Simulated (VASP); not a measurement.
Data:

```
CELL_PARAMETERS angstrom
      4.00537     0.00000     0.00000
     -2.00269     3.46876     0.00000
      0.00000     0.00000    16.98305
ATOMIC_POSITIONS crystal
  In 0.33333 0.66667 0.33170
  In 0.66667 0.33333 0.66830
  In 0.66667 0.33333 0.83170
  In 0.33333 0.66667 0.16830
  Se 0.33333 0.66667 0.59269
  Se 0.66667 0.33333 0.40731
  Se 0.66667 0.33333 0.09269
  Se 0.33333 0.66667 0.90731
```

Calculation: PBEsol GGA, VASP's PBE PAW potentials (set 64) (plane waves; VASP 6.6.1). Run with 400 eV cut-off, 7×7×2 Γ-centred mesh, tetrahedra with Blöchl corrections, potentials In_d Se.

The cores are frozen, which limits the accuracy of field gradients. Without a dispersion term in the relaxation, distances and binding between the weakly bound layers, chains or molecules are unreliable, and so is what depends on them.

Question: Give the principal components of the electric field gradient (V/Å²) and the asymmetry η at each nucleus.

Answer: 
```tsv
atom	Vxx	Vyy	Vzz	η
In1	55.0	55.0	-109.9	0.00
In2	55.0	55.0	-109.9	0.00
In3	55.0	55.0	-109.9	0.00
In4	55.0	55.0	-109.9	0.00
Se5	30.3	30.3	-60.6	0.00
Se6	30.3	30.3	-60.6	0.00
Se7	30.3	30.3	-60.6	0.00
Se8	30.3	30.3	-60.6	0.00
```

The structure comes from a computed database's InSe entry (P6_3/mmc). It was relaxed first.
